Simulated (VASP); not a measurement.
```yaml
crystal:
  lattice:
    - [0.00000, 2.57346, 2.67584]
    - [2.52879, 0.00000, 2.67584]
    - [2.52879, 2.57346, 0.00000]
  atoms:
    - { symbol: Mg, position: [0.00000, 0.00000, 0.00000] }
    - { symbol: S, position: [0.48796, 0.51204, 0.51204] }
```

The base run (VASP): PBE GGA, plane waves, VASP's PBE PAW potentials (set 64). Numerical set-up: 400 eV cut-off, 8×8×8 Γ-centred mesh, Gaussian smearing of 0.050 eV, potentials Mg S.

One setting is varied; ΔE counts from the most expensive setting. The base run took about 9 core-seconds. The timings are rough (shared machines, no repeats); factors under 2 mean little.

Pressures at a finite cut-off, here 400 eV, hold a Pulay part, which wasn't tested here.

| setting | cost over the base run | electronic steps | ΔE (meV/atom) | pressure (GPa) |
|---|---|---|---|---|
| KPOINTS 5×5×5 Γ-centred mesh | about 1/2 | 12 | 5.7 | 2.45 |
| KPOINTS 6×6×6 Γ-centred mesh | within a factor of 2 | 12 | 1.5 | 2.38 |
| base run | reference | 12 | 0.1 | 2.36 |
| KPOINTS 9×9×9 Γ-centred mesh | within a factor of 2 | 12 | 0.0 | 2.35 |
| KPOINTS 10×10×10 Γ-centred mesh | within a factor of 2 | 12 | 0.0 | 2.35 |
| KPOINTS 13×13×13 Γ-centred mesh | about 3 times | 12 | 0.0 | 2.35 |
| KPOINTS 14×14×14 Γ-centred mesh | about 4 times | 12 | 0.0 | 2.35 |

Left out are runs that failed, have no time on record or changed the cell.

The compound is MgS in the rock salt structure. The cell was not relaxed at this level, it is distorted from the ideal structure.
